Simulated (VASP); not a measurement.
OSZICAR of a VASP run on IrO2 (rutile):

File OSZICAR:
```
       N       E                     dE             d eps       ncg     rms          rms(c)
DAV:   1     0.548696959954E+03    0.54870E+03   -0.24138E+04  3000   0.196E+03
DAV:   2     0.178109463186E+02   -0.53089E+03   -0.51977E+03  3041   0.524E+02
DAV:   3    -0.493325626669E+02   -0.67144E+02   -0.65536E+02  4404   0.183E+02
DAV:   4    -0.517284851155E+02   -0.23959E+01   -0.23843E+01  3672   0.345E+01
DAV:   5    -0.517875943602E+02   -0.59109E-01   -0.59026E-01  3929   0.550E+00    0.677E+01
DAV:   6    -0.451268611906E+02    0.66607E+01   -0.39325E+01  4541   0.592E+01    0.283E+01
DAV:   7    -0.447883315289E+02    0.33853E+00   -0.37182E+00  4588   0.233E+01    0.184E+01
DAV:   8    -0.446569191329E+02    0.13141E+00   -0.29155E-01  4841   0.652E+00    0.848E-01
DAV:   9    -0.446554318708E+02    0.14873E-02   -0.27221E-02  3597   0.122E+00    0.173E-01
DAV:  10    -0.446553581595E+02    0.73711E-04   -0.18319E-03  3883   0.544E-01    0.146E-01
DAV:  11    -0.446553424928E+02    0.15667E-04   -0.37861E-04  4697   0.204E-01    0.674E-02
DAV:  12    -0.446553309081E+02    0.11585E-04   -0.51135E-05  3880   0.596E-02    0.140E-02
DAV:  13    -0.446553312171E+02   -0.30894E-06   -0.51357E-06  3258   0.183E-02
   1 F= -.28767769E+02 E0= -.28767635E+02  d E =-.287678E+02
```

Problem. Which electronic solver shows in the log?

Solution. It is blocked Davidson (ALGO = Normal, or the opening steps of other solvers). The INCAR had ALGO = Normal.

Problem. Can the final energy be trusted as converged?

Solution. The calculation finished and met its thresholds. It stopped with EDIFF = 1E-6, NELM = 100, NSW = 40 and EDIFFG = -0.02 after 1 ionic step (PBEsol GGA, plane waves, VASP's PBE PAW potentials (set 64)).

The compound is IrO2 in the rutile structure. This run relaxes it under an external pressure of 45 GPa (PSTRESS = 450), so F and E0 in the last line include the pressure–volume term: F is an enthalpy, -28.77 eV, while the electronic free energy is -44.66 eV.
